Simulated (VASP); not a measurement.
OSZICAR of a VASP run on a Ge slab on a Ti slab (Ti7Ge6 overall, not a compound):

File OSZICAR:
```
...
       N       E                     dE             d eps       ncg     rms          rms(c)
DAV:   1    -0.312976940423E+03   -0.44232E-02   -0.10415E+00  1048   0.214E+00    0.302E-01
DAV:   2    -0.312990920868E+03   -0.13980E-01   -0.91123E-02  1512   0.782E-01    0.864E-01
DAV:   3    -0.312991969891E+03   -0.10490E-02   -0.10783E-01  1688   0.835E-01    0.750E-01
DAV:   4    -0.312986062108E+03    0.59078E-02   -0.11322E-01  1784   0.835E-01    0.409E-01
DAV:   5    -0.312980806329E+03    0.52558E-02   -0.47129E-02  1848   0.625E-01    0.270E-01
DAV:   6    -0.312978025195E+03    0.27811E-02   -0.14768E-02  1856   0.328E-01    0.140E-01
DAV:   7    -0.312978075616E+03   -0.50421E-04   -0.70431E-03  1512   0.210E-01    0.153E-01
DAV:   8    -0.312977679298E+03    0.39632E-03   -0.27126E-03  1456   0.136E-01    0.686E-02
DAV:   9    -0.312977636867E+03    0.42432E-04   -0.84760E-04  1472   0.683E-02    0.403E-02
DAV:  10    -0.312977619180E+03    0.17687E-04   -0.28674E-04  1424   0.415E-02    0.342E-02
DAV:  11    -0.312977601841E+03    0.17338E-04   -0.16071E-04  1376   0.308E-02    0.127E-02
DAV:  12    -0.312977602958E+03   -0.11165E-05   -0.23576E-05   824   0.152E-02
  17 F= -.31297760E+03 E0= -.31298031E+03  d E =-.292340E-01
       N       E                     dE             d eps       ncg     rms          rms(c)
DAV:   1    -0.312996530303E+03   -0.18928E-01   -0.23551E+00  1048   0.321E+00    0.450E-01
DAV:   2    -0.313432498882E+03   -0.43597E+00   -0.11047E+00  1872   0.277E+00    0.404E+00
DAV:   3    -0.313022869384E+03    0.40963E+00   -0.17838E+00  1888   0.331E+00    0.866E-01
DAV:   4    -0.312998404752E+03    0.24465E-01   -0.18935E-01  1792   0.103E+00    0.364E-01
DAV:   5    -0.312999486504E+03   -0.10818E-02   -0.46237E-02  1512   0.579E-01    0.454E-01
DAV:   6    -0.312995971498E+03    0.35150E-02   -0.23485E-02  1464   0.399E-01    0.157E-01
DAV:   7    -0.312996719023E+03   -0.74753E-03   -0.12240E-02  1664   0.304E-01    0.188E-01
DAV:   8    -0.312995555422E+03    0.11636E-02   -0.70344E-03  1760   0.244E-01    0.110E-01
DAV:   9    -0.312995540533E+03    0.14889E-04   -0.34625E-03  1640   0.159E-01    0.741E-02
DAV:  10    -0.312995334049E+03    0.20648E-03   -0.12849E-03  1632   0.102E-01    0.481E-02
DAV:  11    -0.312995313867E+03    0.20182E-04   -0.41501E-04  1560   0.474E-02    0.258E-02
DAV:  12    -0.312995311088E+03    0.27789E-05   -0.12776E-04  1336   0.292E-02    0.212E-02
DAV:  13    -0.312995306329E+03    0.47590E-05   -0.61775E-05  1216   0.199E-02
  18 F= -.31299531E+03 E0= -.31299743E+03  d E =-.177034E-01
       N       E                     dE             d eps       ncg     rms          rms(c)
DAV:   1    -0.313000131625E+03   -0.48205E-02   -0.15051E+00  1048   0.257E+00    0.361E-01
DAV:   2    -0.313307650971E+03   -0.30752E+00   -0.80354E-01  1864   0.232E+00    0.334E+00
DAV:   3    -0.313015334685E+03    0.29232E+00   -0.10840E+00  1888   0.273E+00    0.677E-01
DAV:   4    -0.313001237492E+03    0.14097E-01   -0.10720E-01  1768   0.801E-01    0.286E-01
DAV:   5    -0.313002216148E+03   -0.97866E-03   -0.29919E-02  1520   0.474E-01    0.365E-01
DAV:   6    -0.312999746698E+03    0.24695E-02   -0.15742E-02  1472   0.337E-01    0.124E-01
DAV:   7    -0.313000277923E+03   -0.53123E-03   -0.81648E-03  1680   0.253E-01    0.150E-01
DAV:   8    -0.312999483367E+03    0.79456E-03   -0.46559E-03  1752   0.202E-01    0.920E-02
DAV:   9    -0.312999427575E+03    0.55792E-04   -0.21083E-03  1592   0.123E-01    0.547E-02
DAV:  10    -0.312999338361E+03    0.89214E-04   -0.69058E-04  1568   0.748E-02    0.406E-02
DAV:  11    -0.312999320928E+03    0.17433E-04   -0.25916E-04  1488   0.375E-02    0.191E-02
DAV:  12    -0.312999323838E+03   -0.29098E-05   -0.87817E-05  1256   0.251E-02
  19 F= -.31299932E+03 E0= -.31300103E+03  d E =-.217209E-01
       N       E                     dE             d eps       ncg     rms          rms(c)
DAV:   1    -0.313008164023E+03   -0.88431E-02   -0.15395E+00  1048   0.261E+00    0.374E-01
DAV:   2    -0.313412740398E+03   -0.40458E+00   -0.10882E+00  1888   0.267E+00    0.363E+00
DAV:   3    -0.313021134466E+03    0.39161E+00   -0.15980E+00  1896   0.305E+00    0.633E-01
DAV:   4    -0.313009537507E+03    0.11597E-01   -0.90755E-02  1760   0.751E-01    0.315E-01
DAV:   5    -0.313011542871E+03   -0.20054E-02   -0.36400E-02  1560   0.492E-01    0.418E-01
DAV:   6    -0.313008667787E+03    0.28751E-02   -0.21215E-02  1568   0.386E-01    0.161E-01
DAV:   7    -0.313008739396E+03   -0.71609E-04   -0.10729E-02  1776   0.293E-01    0.142E-01
DAV:   8    -0.313007905659E+03    0.83374E-03   -0.35143E-03  1768   0.181E-01    0.904E-02
DAV:   9    -0.313007876679E+03    0.28979E-04   -0.19621E-03  1504   0.106E-01    0.698E-02
DAV:  10    -0.313007803291E+03    0.73388E-04   -0.73921E-04  1512   0.693E-02    0.455E-02
DAV:  11    -0.313007783105E+03    0.20187E-04   -0.31891E-04  1432   0.423E-02    0.217E-02
DAV:  12    -0.313007784379E+03   -0.12742E-05   -0.14969E-04  1448   0.337E-02    0.236E-02
DAV:  13    -0.313007778284E+03    0.60951E-05   -0.56296E-05  1168   0.187E-02
  20 F= -.31300778E+03 E0= -.31300909E+03  d E =-.845445E-02
       N       E                     dE             d eps       ncg     rms          rms(c)
DAV:   1    -0.313008319881E+03   -0.53550E-03   -0.16194E-01  1054   0.846E-01    0.122E-01
DAV:   2    -0.313059221060E+03   -0.50901E-01   -0.13981E-01  1888   0.943E-01    0.127E+00
DAV:   3    -0.313009172270E+03    0.50049E-01   -0.13416E-01  1896   0.103E+00    0.200E-01
DAV:   4    -0.313008429923E+03    0.74235E-03   -0.77752E-03  1576   0.219E-01    0.930E-02
DAV:   5    -0.313008845251E+03   -0.41533E-03   -0.37303E-03  1592   0.167E-01    0.129E-01
DAV:   6    -0.313008326749E+03    0.51850E-03   -0.25147E-03  1704   0.142E-01    0.430E-02
DAV:   7    -0.313008392835E+03   -0.66087E-04   -0.10539E-03  1608   0.892E-02    0.560E-02
DAV:   8    -0.313008293186E+03    0.99649E-04   -0.51982E-04  1600   0.654E-02    0.308E-02
DAV:   9    -0.313008284422E+03    0.87638E-05   -0.17849E-04  1408   0.328E-02    0.153E-02
DAV:  10    -0.313008283803E+03    0.61887E-06   -0.54267E-05  1136   0.196E-02
  21 F= -.31300828E+03 E0= -.31300949E+03  d E =-.895997E-02
       N       E                     dE             d eps       ncg     rms          rms(c)
DAV:   1    -0.313013271901E+03   -0.49875E-02   -0.90165E-01  1048   0.200E+00    0.281E-01
DAV:   2    -0.313043635748E+03   -0.30364E-01   -0.13862E-01  1576   0.977E-01    0.113E+00
DAV:   3    -0.313046760934E+03   -0.31252E-02   -0.21540E-01  1920   0.136E+00    0.100E+00
DAV:   4    -0.313013851334E+03    0.32910E-01   -0.11820E-01  1856   0.807E-01    0.172E-01
DAV:   5    -0.313013868827E+03   -0.17492E-04   -0.71907E-03  1496   0.204E-01    0.147E-01
DAV:   6    -0.313014037631E+03   -0.16880E-03   -0.66753E-03  1488   0.204E-01    0.154E-01
DAV:   7    -0.313014220596E+03   -0.18297E-03   -0.67486E-03  1800   0.225E-01    0.113E-01
DAV:   8    -0.313013558393E+03    0.66220E-03   -0.39434E-03  1744   0.176E-01    0.656E-02
DAV:   9    -0.313013496443E+03    0.61950E-04   -0.12639E-03  1552   0.925E-02    0.601E-02
DAV:  10    -0.313013449795E+03    0.46648E-04   -0.51440E-04  1432   0.575E-02    0.274E-02
DAV:  11    -0.313013445978E+03    0.38175E-05   -0.17816E-04  1408   0.325E-02    0.209E-02
DAV:  12    -0.313013434948E+03    0.11029E-04   -0.52400E-05  1048   0.219E-02    0.105E-02
DAV:  13    -0.313013434196E+03    0.75244E-06   -0.15951E-05   664   0.115E-02
  22 F= -.31301343E+03 E0= -.31301459E+03  d E =-.515039E-02
       N       E                     dE             d eps       ncg     rms          rms(c)
DAV:   1    -0.313013860836E+03   -0.42589E-03   -0.12807E-01  1048   0.753E-01    0.106E-01
DAV:   2    -0.313018949143E+03   -0.50883E-02   -0.21861E-02  1600   0.385E-01    0.463E-01
DAV:   3    -0.313018420963E+03    0.52818E-03   -0.37635E-02  1816   0.528E-01    0.371E-01
DAV:   4    -0.313013956384E+03    0.44646E-02   -0.15006E-02  1824   0.303E-01    0.636E-02
DAV:   5    -0.313014019375E+03   -0.62992E-04   -0.11829E-03  1552   0.983E-02    0.603E-02
DAV:   6    -0.313014120660E+03   -0.10128E-03   -0.18359E-03  1784   0.119E-01    0.654E-02
DAV:   7    -0.313013972264E+03    0.14840E-03   -0.14960E-03  1728   0.108E-01    0.528E-02
DAV:   8    -0.313013901674E+03    0.70590E-04   -0.46970E-04  1600   0.589E-02    0.218E-02
DAV:   9    -0.313013901609E+03    0.65022E-07   -0.15457E-04  1408   0.309E-02    0.202E-02
DAV:  10    -0.313013896608E+03    0.50011E-05   -0.49122E-05  1120   0.185E-02
  23 F= -.31301390E+03 E0= -.31301505E+03  d E =-.561280E-02
       N       E                     dE             d eps       ncg     rms          rms(c)
DAV:   1    -0.313016393296E+03   -0.24917E-02   -0.34030E-01  1048   0.123E+00    0.185E-01
DAV:   2    -0.313035132293E+03   -0.18739E-01   -0.79714E-02  1760   0.744E-01    0.762E-01
DAV:   3    -0.313033842074E+03    0.12902E-02   -0.12533E-01  1848   0.104E+00    0.766E-01
DAV:   4    -0.313017444772E+03    0.16397E-01   -0.48153E-02  1800   0.494E-01    0.151E-01
DAV:   5    -0.313017340040E+03    0.10473E-03   -0.10138E-02  1888   0.269E-01    0.131E-01
DAV:   6    -0.313016803125E+03    0.53691E-03   -0.55988E-03  1744   0.209E-01    0.781E-02
DAV:   7    -0.313016744933E+03    0.58193E-04   -0.23593E-03  1480   0.123E-01    0.101E-01
DAV:   8    -0.313016611044E+03    0.13389E-03   -0.11629E-03  1496   0.822E-02    0.381E-02
DAV:   9    -0.313016610666E+03    0.37820E-06   -0.44352E-04  1512   0.515E-02    0.409E-02
DAV:  10    -0.313016584677E+03    0.25989E-04   -0.16821E-04  1360   0.321E-02    0.135E-02
DAV:  11    -0.313016589102E+03   -0.44254E-05   -0.70936E-05  1280   0.204E-02
  24 F= -.31301659E+03 E0= -.31301774E+03  d E =-.269249E-02
```

Question: Which electronic solver shows in the log?

Answer: It is blocked Davidson (ALGO = Normal, or the opening steps of other solvers). The INCAR had ALGO = Normal.

Question: Can the final energy be trusted as converged?

Answer: Self-consistency was reached, and the forces fell below the set limit. That doesn't show convergence with cutoff or k-mesh, which one run can't test. It stopped with EDIFF = 1E-5, NELM = 100, NSW = 120 and EDIFFG = -0.03 after 24 ionic steps (PBE GGA, plane waves, VASP's PBE PAW potentials (set 64)).

The cell is a stack of Ge and Ti strained to one in-plane lattice, with vacuum above and below. The cell was held fixed and only the atoms moved.
